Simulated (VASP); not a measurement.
Input:

```xyz
2
Lattice="-0.0465 2.3236 2.3236 2.2772 0.0000 2.2772 2.3236 2.3236 -0.0465" Properties=species:S:1:pos:R:3 pbc="T T T"
Hf     0.0000     0.0000     0.0000
C      2.2772     2.3236     2.2772
```

Computed with PBE GGA, VASP's PBE PAW potentials (set 64) (plane waves; VASP). Numerical set-up: 600 eV cut-off, 12×12×12 Γ-centred mesh, first-order Methfessel-Paxton smearing of 0.10 eV, potentials Hf_pv C.

Problem. Give the stress tensor in GPa (positive for a compressed cell).

Solution. 
```
 0.18   0.00   6.98
 0.00  -0.34   0.00
 6.98   0.00   0.18
```
The pressure is its mean diagonal, 0.01 GPa.

The compound is HfC in the rock salt structure. This cell was strained or had an atom moved on purpose.
